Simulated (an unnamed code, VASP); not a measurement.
# Si33O64 (start site: Si_i (4-fold void)) in two plane-wave programs

Wanted: the spread between two codes on one cell, functional and k mesh. Of the first pair: The structure shown is the start of the unnamed-code relaxation below; VASP solves that cell, so the two are compared at the walk's first step.

Calculated with the unnamed code; plane waves, with VASP 6.6.1 beside it; r2SCAN.

**1. Starting point**

The cell holds 97 atoms: 33 Si and 64 O. Its edges and angles: a = 9.926 Å, b = 9.926 Å, c = 11.836 Å, α = 53.4°, β = 53.4°, γ = 73.2°. It derives from SiO2 (SiO2 (P4_2/mnm)). Nearest the centre at fractional (0.688, 0.438, 0.562): Si33 at 0.05 Å, O79 at 1.67 Å, O90 at 1.68 Å, O88 at 1.70 Å, O77 at 1.71 Å, Si31 at 2.16 Å, Si22 at 2.17 Å, Si20 at 2.18 Å.

**2. The unnamed code: relaxation, r2SCAN**

The unnamed code runs on its PAW soft_1 files.

The two programs are compared at the cell with which this relaxation starts, whose forces are those of its first step.

File input.yaml:

```yaml
crystal:
  lattice:
    - [0.0, 4.18479536, 2.66840475]
    - [4.18479536, 0.0, 2.66840475]
    - [4.18479536, 4.18479536, 0.0]
  atoms:
    - { symbol: Si, position: [0.0, 0.0, 0.0] }
    - { symbol: Si, position: [0.5, 0.5, 0.5] }
    - { symbol: Si, position: [0.25, 0.25, 0.25] }
    - { symbol: Si, position: [0.75, 0.75, 0.75] }
    - { symbol: O, position: [0.0, 0.0, 0.30610335] }
    - { symbol: O, position: [0.5, 0.5, 0.80610335] }
    - { symbol: O, position: [0.0, 0.0, 0.69389665] }
    - { symbol: O, position: [0.5, 0.5, 0.19389665] }
    - { symbol: O, position: [0.05610335, 0.44389665, 0.75] }
    - { symbol: O, position: [0.55610335, 0.94389665, 0.25] }
    - { symbol: O, position: [0.44389665, 0.05610335, 0.75] }
    - { symbol: O, position: [0.94389665, 0.55610335, 0.25] }
  supercell: [2, 2, 2]
  defects:
    - { interstitial: { symbol: Si, position: [0.6875, 0.4375, 0.5625] } }
basis:
  ecutwfc: 500
  xc_grid: 2
hamiltonian:
  xc: r2scan
  pseudopotentials: { kind: paw, paw: { folder: soft_1 } }
kpoints:
  mp_grid: { grid: [1, 1, 1], shift: [0.25, 0.25, 0.25] }
scf:
  occupations: { method: fixed }
  max_iter: 80
output:
  forces: true
  charged_corrections: { epsilon: [3.41, 3.41, 3.58], static_epsilon: [11.6, 11.6, 9.01] }
relax:
  f_tol: 0.02
  max_steps: 80
  random_displacement: { amplitude: 0.05, seed: 4220 }
checkpoint:
  write: "../q0.relax.run"
  compress: false
  write_wavefunctions: true
  write_every: 100000
```

Launch:

```sh
> dft run input.yaml --threads 8 --pin off --max-ram 22609MiB --backend cpu --events-out ev --progress --plain --runs-dir out
```

Numbers of over 12 decimals in the logs are rounded to 6 here.

The program printed:

```text
Engine: dft, aarch64-unknown-linux-gnu
Pseudopotentials: kind: paw
Pseudopotential: Si, paw, valence charge 4, recommended cutoff 500 eV (meta_gga), soft_1/Si.paw
Pseudopotential: O, paw, valence charge 6, recommended cutoff 500 eV (meta_gga), soft_1/O.paw
Functional definition: r2SCAN
  parameter k0 = 0.174
  parameter k1 = 0.065
  parameter a1 = 4.9479
  exchange = r2scan_x(k0 = k0, k1 = k1, a1 = a1)
  correlation = r2scan_c
Crystal: 97 atoms, lattice volume = 747.688 Å³
Basis set: ecut = 500 eV, 18959 PW (Γ), exchange–correlation on 150×150×180 points (8 copies of the dense FFT grid, shifted against one another)
Bands: 355, of which v1, the nominal top of the filled ones, is band 258 counted from 1 (257 counted from 0)
Symmetry: 1 space group operations
k-points: 1
Non-local potential: Si, projectors of the file, l = 0: 2, l = 1: 2, l = 2: 1
Non-local potential: O, projectors of the file, l = 0: 2, l = 1: 2, l = 2: 1
PAW form: soft (Blöchl's): semilocal exchange-correlation on the pseudo side does not see the compensation charge
PAW frozen core: Si, regenerated for the run's functional (the file was generated under x = pbe(κ = 0.804, μ = 0.219515), c = pbe(β = 0.066725))
PAW frozen core: O, regenerated for the run's functional (the file was generated under x = pbe(κ = 0.804, μ = 0.219515), c = pbe(β = 0.066725))
PAW one-centre angular grid: Si, 302 points (default); XC on 160 Gauss nodes
PAW one-centre angular grid: O, 302 points (default); XC on 160 Gauss nodes
Initial density: superposition of atomic densities (chi_scale 0.1, normalization cell, long waves kept (reshape's long-wave potential 0.29 eV rms))
Initial wavefunctions: pseudopotential atomic-orbital guess
Functional: x = r2scan, c = r2scan; τ floored in thin density (d = 2e-4 eV/Å³)
SCF iter   1: F=—  HF=-57578.394805 eV  |F-HF|=—  |Δ(HF+E_count)|=         —  Δρ=1.47e-1  dr2=1.40e2  dr2_τ=1.84e1  ethr=3.10e-3  ⟨swp⟩=6.0  Hψ=1347  notcnv=0  defer=95
preconditioner: auto → Resta (q_TF=auto, 2.565 Å⁻¹)  ε∞=3.2  [insulator: Δε(μ)=0.843 eV  Ē_g=20.817 eV  n_scr=200 (ndim 8)  ℏωp=30.8 eV  f_vac=0.000  ε∞_Penn≈3.2]
SCF iter   2: F=—  HF=-57554.859205 eV  |F-HF|=—  |Δ(HF+E_count)|=    2.35e1  Δρ=5.18e-2  dr2=1.23e1  dr2_τ=2.30e0  ethr=3.10e-3  ⟨swp⟩=5.0  Hψ=821  notcnv=0  defer=94
SCF iter   3: F=—  HF=-57558.550091 eV  |F-HF|=—  |Δ(HF+E_count)|=    3.69e0  Δρ=2.47e-2  dr2=2.53e0  dr2_τ=2.05e-1  ethr=2.38e-3  ⟨swp⟩=4.0  Hψ=590  notcnv=0  defer=94
SCF iter   4: F=—  HF=-57559.299021 eV  |F-HF|=—  |Δ(HF+E_count)|=   7.49e-1  Δρ=1.74e-2  dr2=3.70e0  dr2_τ=1.75e-1  ethr=4.90e-4  ⟨swp⟩=4.0  Hψ=531  notcnv=0  defer=95
SCF iter   5: F=—  HF=-57558.948058 eV  |F-HF|=—  |Δ(HF+E_count)|=   3.51e-1  Δρ=2.61e-3  dr2=5.80e-2  dr2_τ=5.92e-3  ethr=4.90e-4  ⟨swp⟩=3.0  Hψ=370  notcnv=0  defer=95
SCF iter   6: F=—  HF=-57558.945249 eV  |F-HF|=—  |Δ(HF+E_count)|=   2.81e-3  Δρ=1.02e-3  dr2=6.10e-3  dr2_τ=7.38e-4  ethr=1.12e-5  ⟨swp⟩=4.0  Hψ=463  notcnv=0  defer=95
SCF iter   7: F=—  HF=-57558.946179 eV  |F-HF|=—  |Δ(HF+E_count)|=   9.30e-4  Δρ=5.19e-4  dr2=2.46e-3  dr2_τ=1.95e-4  ethr=1.18e-6  ⟨swp⟩=2.0  Hψ=615  notcnv=0  defer=95
SCF iter   8: F=—  HF=-57558.946226 eV  |F-HF|=—  |Δ(HF+E_count)|=   4.68e-5  Δρ=2.39e-4  dr2=5.69e-4  dr2_τ=5.12e-5  ethr=4.77e-7  ⟨swp⟩=2.0  Hψ=459  notcnv=0  defer=95
SCF iter   9: F=—  HF=-57558.946197 eV  |F-HF|=—  |Δ(HF+E_count)|=   2.88e-5  Δρ=5.39e-5  dr2=1.72e-5  dr2_τ=1.53e-6  ethr=1.10e-7  ⟨swp⟩=2.0  Hψ=521  notcnv=0  defer=95
SCF iter  10: F=-57558.946199 eV  HF=-57558.946199 eV  |F-HF|=6.74e-7  |Δ(HF+E_count)|=   2.67e-6  Δρ=1.99e-5  dr2=2.25e-6  dr2_τ=2.52e-7  ethr=1.94e-9  ⟨swp⟩=5.0  Hψ=1068  notcnv=0
SCF 1 converged in 10 iterations: F = -57558.946199 eV  dr2 = 2.25e-6
  greatest PAW one-centre occupation: 0.891 electrons in one spin orbital (limit 2), on the O atom at site 69 (counted from 0), in its partial waves of l = 0
relax step   1: F+E_penalty+E_count = -57558.94619878 eV  Δ(F+E_penalty+E_count) = +0.000e0 eV  max|allowed force component| = 7.051e0 eV/Å  Δτ_max = 0.0000 Å  (10 SCF iters, dr2 threshold 1.00e-5 eV, accepted)
Initial density: handed on by an earlier stage of this run
Initial wavefunctions: those handed on with the density
iter 1 solved again at ethr=1.79e-4 eV; its pass at ethr=3.10e-3 eV (dr2=9.21e-1 eV) is discarded
SCF iter   1: F=—  HF=-57564.252085 eV  |F-HF|=—  |Δ(HF+E_count)|=         —  Δρ=1.08e-2  dr2=9.18e-1  dr2_τ=3.77e0  ethr=1.79e-4  ⟨swp⟩=1.0  Hψ=1189  notcnv=0  defer=94
preconditioner: auto → Resta (q_TF=auto, 2.565 Å⁻¹)  ε∞=3.4  [insulator: Δε(μ)=0.837 eV  Ē_g=20.087 eV  n_scr=200 (ndim 8)  ℏωp=30.8 eV  f_vac=0.000  ε∞_Penn≈3.4]
SCF iter   2: F=—  HF=-57564.342606 eV  |F-HF|=—  |Δ(HF+E_count)|=   9.05e-2  Δρ=6.49e-3  dr2=2.81e-1  dr2_τ=1.75e-2  ethr=1.78e-4  ⟨swp⟩=3.0  Hψ=464  notcnv=0  defer=95
[...]
--- Relaxed structure (31 steps of the walk, 30 accepted, 0 SCFs on fresh bases) ---
  F+E_penalty+E_count = -57574.92620032 eV   max|allowed force component| = 1.640e-2 eV/Å
  atoms:
    - { symbol: Si, position: [-0.00111365, -0.00192792, -0.000529149] }
    - { symbol: Si, position: [0.247525, 0.245601, 0.252527] }
    - { symbol: Si, position: [0.122267, 0.121569, 0.126544] }
    - { symbol: Si, position: [0.376637, 0.370800, 0.375529] }
    - { symbol: O, position: [0.000771027, -0.00196722, 0.151057] }
    - { symbol: O, position: [0.249662, 0.247928, 0.403654] }
    - { symbol: O, position: [-0.000377891, -0.000404561, 0.345347] }
    - { symbol: O, position: [0.243061, 0.246577, 0.100563] }
    - { symbol: O, position: [0.028767, 0.218311, 0.374999] }
    - { symbol: O, position: [0.271955, 0.466269, 0.139464] }
    - { symbol: O, position: [0.222228, 0.025037, 0.375261] }
    - { symbol: O, position: [0.469434, 0.270474, 0.132948] }
    - { symbol: Si, position: [0.00162579, -0.00255737, 0.498585] }
    - { symbol: Si, position: [0.249463, 0.247596, 0.749162] }
    - { symbol: Si, position: [0.120330, 0.126915, 0.624368] }
    - { symbol: Si, position: [0.366520, 0.368042, 0.878720] }
    - { symbol: O, position: [-0.000897971, -0.00137174, 0.652845] }
    - { symbol: O, position: [0.243526, 0.245039, 0.905867] }
    - { symbol: O, position: [-0.00326594, 0.00102231, 0.846334] }
    - { symbol: O, position: [0.248284, 0.250081, 0.596064] }
    - { symbol: O, position: [0.027452, 0.217032, 0.876789] }
    - { symbol: O, position: [0.281533, 0.467791, 0.623810] }
    - { symbol: O, position: [0.220644, 0.026098, 0.872930] }
    - { symbol: O, position: [0.471046, 0.269275, 0.622664] }
    - { symbol: Si, position: [-0.00186236, 0.497233, 0.000274816] }
    - { symbol: Si, position: [0.257941, 0.754049, 0.243142] }
    - { symbol: Si, position: [0.123562, 0.621558, 0.127612] }
    - { symbol: Si, position: [0.378228, 0.871955, 0.373654] }
    - { symbol: O, position: [-0.00054978, 0.496260, 0.153801] }
    - { symbol: O, position: [0.256882, 0.747157, 0.401833] }
    - { symbol: O, position: [-0.00207259, 0.498514, 0.348473] }
    - { symbol: O, position: [0.257141, 0.748050, 0.090480] }
    - { symbol: O, position: [0.049207, 0.732268, 0.356472] }
    - { symbol: O, position: [0.281323, 0.971019, 0.122226] }
    - { symbol: O, position: [0.235561, 0.528909, 0.365141] }
    - { symbol: O, position: [0.475973, 0.776652, 0.122467] }
    - { symbol: Si, position: [0.024525, 0.497833, 0.493819] }
    - { symbol: Si, position: [0.237996, 0.753453, 0.752338] }
    - { symbol: Si, position: [0.132482, 0.620401, 0.625759] }
    - { symbol: Si, position: [0.367618, 0.878718, 0.873515] }
[...]
- { symbol: Si, position: [0.499796, -0.00165535, -0.000691948] }
    - { symbol: Si, position: [0.751701, 0.245862, 0.247033] }
    - { symbol: Si, position: [0.627659, 0.123501, 0.121047] }
    - { symbol: Si, position: [0.877642, 0.366654, 0.374283] }
[...]
- { symbol: Si, position: [0.495732, 0.00587533, 0.494395] }
    - { symbol: Si, position: [0.740866, 0.254634, 0.741141] }
    - { symbol: Si, position: [0.625798, 0.118342, 0.622012] }
    - { symbol: Si, position: [0.879652, 0.372850, 0.869730] }
[...]
- { symbol: Si, position: [0.494894, 0.486534, 0.016157] }
    - { symbol: Si, position: [0.752069, 0.749837, 0.247230] }
    - { symbol: Si, position: [0.627724, 0.622415, 0.125432] }
    - { symbol: Si, position: [0.881095, 0.867312, 0.371874] }
[...]
- { symbol: Si, position: [0.497159, 0.493062, 0.500947] }
    - { symbol: Si, position: [0.761808, 0.750469, 0.748402] }
    - { symbol: Si, position: [0.576291, 0.664281, 0.702005] }
    - { symbol: Si, position: [0.872278, 0.878587, 0.873518] }
    - { symbol: O, position: [0.484015, 0.480357, 0.659821] }
    - { symbol: O, position: [0.747669, 0.747916, 0.904003] }
    - { symbol: O, position: [0.460736, 0.483601, 0.887833] }
    - { symbol: O, position: [0.752717, 0.786612, 0.586972] }
    - { symbol: O, position: [0.530358, 0.713781, 0.858708] }
    - { symbol: O, position: [0.781815, 0.969772, 0.629495] }
    - { symbol: O, position: [0.722886, 0.528095, 0.870497] }
    - { symbol: O, position: [0.978144, 0.774685, 0.623559] }
    - { symbol: Si, position: [0.692606, 0.525256, 0.592179] }
```

Wall time 5.2 min (8 threads of Arm Neoverse V2, shared host); peak memory 2.5 GiB.

In the SCF lines HF is the Harris–Foulkes energy and dr2 the Hartree energy of the density residual, in eV; the loop may stop once dr2 is under the threshold and the program's other checks hold. Hψ counts applications of the Hamiltonian.

**3. VASP: single point, r2SCAN, start cell, pair 1**

The same cell, functional and mesh now go to VASP, with its own data sets.

Lines of VASP's logs that name or quote its potential files are left out.

File INCAR:

```
SYSTEM = Si33O64
PREC = Accurate
ENCUT = 580
EDIFF = 1E-06
NELM = 120
ISMEAR = 0
SIGMA = 0.01
LREAL = Auto
ALGO = Normal
METAGGA = R2SCAN
LASPH = .TRUE.
NBANDS = 328
LORBIT = 11
LWAVE = .FALSE.
LCHARG = .FALSE.
ISIF = 2
ISYM = 0
GGA_COMPAT = .FALSE.
EFERMI = MIDGAP
LMIXTAU = .TRUE.
NCORE = 2
```

File POSCAR:

```
Si33O64
1.0
    0.0000000000      8.3695907132      5.3368094992
    8.3695907132      0.0000000000      5.3368094992
    8.3695907132      8.3695907132      0.0000000000
Si O
33 64
Direct
    0.0001685676      0.9969887227      0.9977235635
    0.2543440715      0.2547614157      0.2444748246
[... 3 atom lines left out ...]
    0.2440415733      0.2499301528      0.7543512139
[... 1 atom line left out ...]
    0.3733899784      0.3694752111      0.8804816098
[... 2 atom lines left out ...]
    0.1294734840      0.6216635016      0.1229043290
[... 1 atom line left out ...]
    0.9949258980      0.4959584029      0.5053856636
[... 3 atom lines left out ...]
    0.5037931857      0.9953788384      0.0004830859
[... 2 atom lines left out ...]
    0.8708387002      0.3700770568      0.3805028957
[... 1 atom line left out ...]
    0.7503266859      0.2486868634      0.7463732638
    0.6312227960      0.1246407964      0.6222235623
[... 2 atom lines left out ...]
    0.7503314496      0.7562992444      0.2466354614
[... 1 atom line left out ...]
    0.8721238209      0.8742701625      0.3805511735
    0.4959258113      0.4980081114      0.4999868069
[... 1 atom line left out ...]
    0.6229018803      0.6219866623      0.6240452354
[... 1 atom line left out ...]
    0.6908960938      0.4417279957      0.5611075416
[... 3 atom lines left out ...]
    0.2555696632      0.2533846101      0.0930636333
    0.0220226461      0.2199374614      0.3782033763
[... 3 atom lines left out ...]
    0.0043929208      0.0048005871      0.6476675189
    0.2493853956      0.2441917127      0.9046155981
[... 3 atom lines left out ...]
    0.2762553663      0.4704330813      0.6227066329
[... 1 atom line left out ...]
    0.4680811363      0.2820923523      0.6234283906
    0.9965636729      0.5000345288      0.1582852372
[... 1 atom line left out ...]
    0.9952868404      0.5011408475      0.3461494494
[... 1 atom line left out ...]
    0.0332588367      0.7249602829      0.3725952984
[... 3 atom lines left out ...]
    0.9942185663      0.4969466141      0.6578093748
[... 5 atom lines left out ...]
    0.2247531410      0.5273072427      0.8776889396
    0.4658168704      0.7787945404      0.6273377788
[... 1 atom line left out ...]
    0.7534850399      0.2497501329      0.4049311040
[... 6 atom lines left out ...]
    0.4970011577      0.0038175432      0.6501740542
    0.7526997397      0.2529552309      0.8968585808
    0.5061462398      0.0019127420      0.8433196287
    0.7523435509      0.2447452530      0.5971047539
    0.5341171316      0.2221654377      0.8729853664
    0.7810576567      0.4667804011      0.6265182217
    0.7258277766      0.0279169468      0.8764389840
    0.9773015495      0.2801834705      0.6192926518
[... 1 atom line left out ...]
    0.7452731029      0.7536483034      0.4033232059
    0.5015168341      0.5058074860      0.3417577347
    0.7451957900      0.7462795945      0.1028771019
    0.5249413854      0.7268630871      0.3730576038
[... 1 atom line left out ...]
    0.7203019727      0.5276117857      0.3719693597
    0.9728189940      0.7793966325      0.1279897930
    0.5004747244      0.5052315878      0.6525581217
[... 1 atom line left out ...]
    0.5018237125      0.5013123374      0.8493526338
    0.7553935620      0.7522364183      0.5912578319
[... 1 atom line left out ...]
    0.7827284751      0.9696211266      0.6259367039
    0.7159563535      0.5256888656      0.8797781881
    0.9776609551      0.7786876651      0.6236166294
```

File KPOINTS:

```
Points of the shifted mesh
1
Reciprocal
 0.2500000000  0.2500000000  0.2500000000 1
```

Potentials, in the order of the species: Si and O (PBE family, release 64).

Launch:

```sh
> mpirun -np 8 vasp_std
```

The program printed:

```text
[banner, memory and clock lines left out]
running    8 mpi-ranks, on    1 nodes
[...]
|                                                                             |
|               ----> ADVICE to this user running VASP <----                  |
|                                                                             |
|     You enforced a specific xc type in the INCAR file but a different       |
|     [... a line on the potential file left out ...]
|     I HOPE YOU KNOW WHAT YOU ARE DOING!                                     |
|                                                                             |

 LDA part: xc-table for (None), standard interpolation
 POSCAR, INCAR and KPOINTS ok, starting setup
[...]
entering main loop
       N       E                     dE             d eps       ncg     rms          rms(c)
DAV:   1     0.286656230553E+04    0.28666E+04   -0.31743E+05   656   0.174E+03
DAV:   2    -0.945458982516E+03   -0.38120E+04   -0.37230E+04   776   0.374E+02
DAV:   3    -0.114500172957E+04   -0.19954E+03   -0.19790E+03   792   0.854E+01
DAV:   4    -0.114768481205E+04   -0.26831E+01   -0.26660E+01   776   0.105E+01
[...]
DAV:  20    -0.919811811265E+03    0.60574E-05   -0.28972E-06   536   0.497E-03    0.337E-03
DAV:  21    -0.919811816030E+03   -0.47647E-05   -0.15931E-06   440   0.329E-03    0.165E-03
DAV:  22    -0.919811816578E+03   -0.54846E-06   -0.44530E-07   384   0.211E-03
   1 F= -.91981182E+03 E0= -.91981182E+03  d E =0.000000E+00
```

From OUTCAR (step 3):

```text
  Total       64.1652305     61.2788687     74.0896314     -1.9967008     -1.9556329      0.7348844
  in kB      137.4960441    131.3110227    158.7624815     -4.2786172     -4.1906151      1.5747423
  external PRESSURE =     142.5231827 kB  Pullay stress =       0.0000000 kB

 POSITION                                       TOTAL-FORCE (eV/Angst)
 -----------------------------------------------------------------------------------
     16.69493      8.35195      5.32164         1.153556      0.729683      0.446795
      4.17840      4.17491      2.71700        -0.058345      1.017965     -3.672172
      2.11150      2.10255      1.37928        -0.949208      0.089868     -2.453820
      6.25813      6.32019      3.98565         0.560222     -1.103043      0.242212
     12.54435     12.55605     10.62466        -0.504648      0.140926      3.230046
      8.40542      8.35614      2.63623        -1.205911      0.204324      0.437643
      6.23196      6.29667      1.32557         0.629086      0.331086      1.181951
     10.46163     10.49439      3.96453         0.592986     -0.002021      0.296935
      4.18442      8.33354      7.97057        -0.329945      0.700575      2.054696
      8.35903      4.19308      5.38497         0.928219     -0.008398     -1.593008
      6.23173      2.11230      4.00867         1.701864     -0.405569     -0.839842
     10.49295      6.31328      6.65556        -0.600866     -1.828849      0.621154
      8.38084     12.55699      7.95657        -1.111740      1.652788      5.186891
     12.60066      8.38839      5.33452        -0.639576     -0.094474     -0.806114
[...]
-----------------------------------------------------------------------------------
    total drift:                                0.002787      0.000141      0.021103

  FREE ENERGIE OF THE ION-ELECTRON SYSTEM (eV)
  ---------------------------------------------------
  free  energy   TOTEN  =      -919.8118165780 eV

  energy  without entropy=     -919.8118165780  energy(sigma->0) =     -919.81181658

[... 3 further parts left out ...]
[key lines of the parts left out:]
E-fermi :  14.4333
```

The run ends at a pressure of 14.25 GPa, with forces up to 8.2 eV/Å.

**4. Side by side**

Known differences besides the potentials themselves: VASP keeps PBE cores, the unnamed code makes them for the functional; fixed occupations in the unnamed code, narrow Gaussian smearing in VASP; the cutoff is 500 eV in the unnamed code and 580 eV in VASP (PREC = Accurate, projectors in real space). Total energies have different zeros and are not compared.

Forces on 7 of the 97 atoms, those with the largest forces and the largest differences (eV/Å; atoms numbered as in POSCAR):

| atom | unnamed code x, y, z | VASP x, y, z |
| --- | --- | --- |
| Si20 | -5.246, 1.149, 4.824 | -5.229, 1.145, 4.838 |
| Si22 | 1.549, 5.742, -2.504 | 1.524, 5.780, -2.496 |
| Si31 | 7.051, -1.150, 4.006 | 7.105, -1.115, 4.024 |
| O77 | -5.292, 3.067, -2.316 | -5.340, 3.141, -2.410 |
| O79 | 3.164, 6.182, 2.262 | 3.226, 6.227, 2.315 |
| O88 | -1.220, -5.184, 1.822 | -1.260, -5.287, 1.912 |
| O90 | 5.043, -2.479, -3.673 | 5.090, -2.520, -3.751 |

The forces differ by 23 meV/Å r.m.s., which is 1.5 % of the r.m.s. force of 1.494 eV/Å (both taken over all components).

**5. The unnamed code: relaxation, r2SCAN**

This run makes the geometry at which the two programs are then compared.

The structure compared here is the end of the unnamed-code relaxation.

This is the run of step 2 again, met here at its other cell.

(Part 1 of 2 ends here.)

[Lines on the potential files, build, host, timing and source positions are cut from VASP's logs without a mark.]

[Logs are printed without paths, hosts, clocks, repeated set-up lines and the standing remarks that a program may print on its own settings, such as how far it seeks lower states.]

[Hosts, paths, dates, database ids (printed as entryN), source tags and the programs' standing remarks are cut or masked in the printed files.]

[VASP runs that did not converge can be left out without a line of their own.]
